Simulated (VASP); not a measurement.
Calculation: PBE GGA, VASP's PBE PAW potentials (set 64) (plane waves; VASP).

Input for VASP

### KPOINTS
```
Automatic mesh
0
G
 5 4 1
```

INCAR:
```
ALGO = Normal
DIPOL = 0.5 0.5 0.5
EDIFF = 1E-5
EDIFFG = -0.03
ENCUT = 400
GGA = PE
IBRION = 2
IDIPOL = 3
ISIF = 2
ISMEAR = 0
LASPH = .TRUE.
LCHARG = .FALSE.
LDIPOL = .TRUE.
LMAXMIX = 4
LREAL = .FALSE.
LWAVE = .TRUE.
NELM = 100
NELMIN = 4
NSW = 50
PREC = Normal
SIGMA = 0.05
SYSTEM = NaBr(110) slab
```

POSCAR:
```
NaBr(110) slab
1
    4.2628002322    -0.0000000000    -0.0000000000
   -0.0000000000     6.0285105928     0.0000000000
    0.0000000000     0.0000000000    27.9354132461
Na Br
6 6
Direct
  0.0000000000   0.0000000000   0.3092560000
  0.5000000000   0.5000000000   0.3855540000
  0.0000000000   0.0000000000   0.4618510000
  0.5000000000   0.5000000000   0.5381490000
  0.0000000000   0.0000000000   0.6144460000
  0.5000000000   0.5000000000   0.6907440000
  0.5000000000   0.0000000000   0.3855540000
  0.0000000000   0.5000000000   0.3092560000
  0.5000000000   0.0000000000   0.5381490000
  0.0000000000   0.5000000000   0.4618510000
  0.5000000000   0.0000000000   0.6907440000
  0.0000000000   0.5000000000   0.6144460000
```

POTCAR, in this order: Na_pv Br (PBE.64 set). Program: vasp_std.

Estimate the energy per atom (σ→0), band gap (on the k-mesh).

```yaml
energy per atom (σ→0): -2.991 eV/atom
band gap (on the k-mesh): 3.59 eV
```

File OSZICAR:
```
...
  11 F= -.35893045E+02 E0= -.35893045E+02  d E =-.110625E-01
       N       E                     dE             d eps       ncg     rms          rms(c)
DAV:   1    -0.358896872696E+02    0.33481E-02   -0.14840E+00   918   0.500E+00    0.265E-01
DAV:   2    -0.358932730549E+02   -0.35858E-02   -0.38020E-02   974   0.912E-01    0.113E-01
DAV:   3    -0.358932868897E+02   -0.13835E-04   -0.87053E-04  1040   0.172E-01    0.856E-02
DAV:   4    -0.358932462174E+02    0.40672E-04   -0.10626E-04   980   0.461E-02    0.510E-02
DAV:   5    -0.358932447918E+02    0.14256E-05   -0.44635E-05   820   0.240E-02
  12 F= -.35893245E+02 E0= -.35893245E+02  d E =-.112626E-01
```

The cell is a thin slab with vacuum, built from NaBr (rock salt): (110) face.
